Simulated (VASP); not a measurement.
VASP runs on NbN (rock salt) share one base input (PBE GGA, plane waves, VASP's PBE PAW potentials (set 64)) and change the settings named in each case.

**INCAR**
```
# general
SYSTEM   =  NbN
PREC     =  Accurate
ENCUT    =  700
LREAL    =  F
LASPH    =  T

# electronic loop
EDIFF    =  1E-7
NELM     =  100
ALGO     =  Normal
LMAXMIX  =  4

# smearing
ISMEAR   =  1
SIGMA    =  0.1

# functional
GGA      =  PE

# ions
ISIF     =  2

# output
LWAVE    =  F
LCHARG   =  F
```

### KPOINTS
```
Automatic mesh
0
Gamma
12 12 12
0 0 0
```

POSCAR:
```
NbN
1
    0.0000000000     2.1950000000     2.1950000000
    2.1950000000     0.0000000000     2.1950000000
    2.1950000000     2.1950000000     0.0000000000
Nb N
1 1
Direct
  0.0000000000   0.0000000000   0.0000000000
  0.5000000000   0.5000000000   0.5000000000
```

POTCAR, in this order: Nb_sv N (PBE.64 set). Program: vasp_std.

| change | E(σ→0) (eV/atom) | pressure (GPa) | −TS (eV) | electronic steps |
|---|---|---|---|---|
| base run | -10.2653 | 6.18 | 0.0000 | 15 |
| NBANDS = 10, NEDOS = 601 (not converged) | -10.2225 | 6.86 | -0.0002 | 100 |
| NBANDS = 11, NEDOS = 601 | -10.2652 | 6.17 | 0.0002 | 16 |
| NBANDS = 13, NEDOS = 601 | -10.2653 | 6.18 | 0.0000 | 15 |
| NBANDS = 17, NEDOS = 601 | -10.2653 | 6.17 | 0.0000 | 15 |
| NBANDS = 25, NEDOS = 601 | -10.2653 | 6.17 | 0.0000 | 15 |
| NBANDS = 41, NEDOS = 601 | -10.2653 | 6.15 | 0.0000 | 13 |
| NBANDS = 73, NEDOS = 601 | -10.2653 | 6.18 | 0.0000 | 14 |
| NBANDS = 137, NEDOS = 601 | -10.2653 | 6.17 | 0.0000 | 14 |
 Gaps are read on the run's mesh, which can miss a band edge.

Left out are runs that ran out of time, are held back, or changed the cell or the kind of run, fixed moments of cells without a moment, rows past the twelfth, gaps on odd meshes, pressures of charged cells and columns that move by less than the noise.

The compound is NbN in the rock salt structure, the cubic δ form, which competes with hexagonal ones. The cell was not relaxed at this level. With too few bands, as at NBANDS = 10, VASP warns that the highest band is occupied and more bands are needed. The base run has enough: its energy agrees with that at NBANDS = 137.
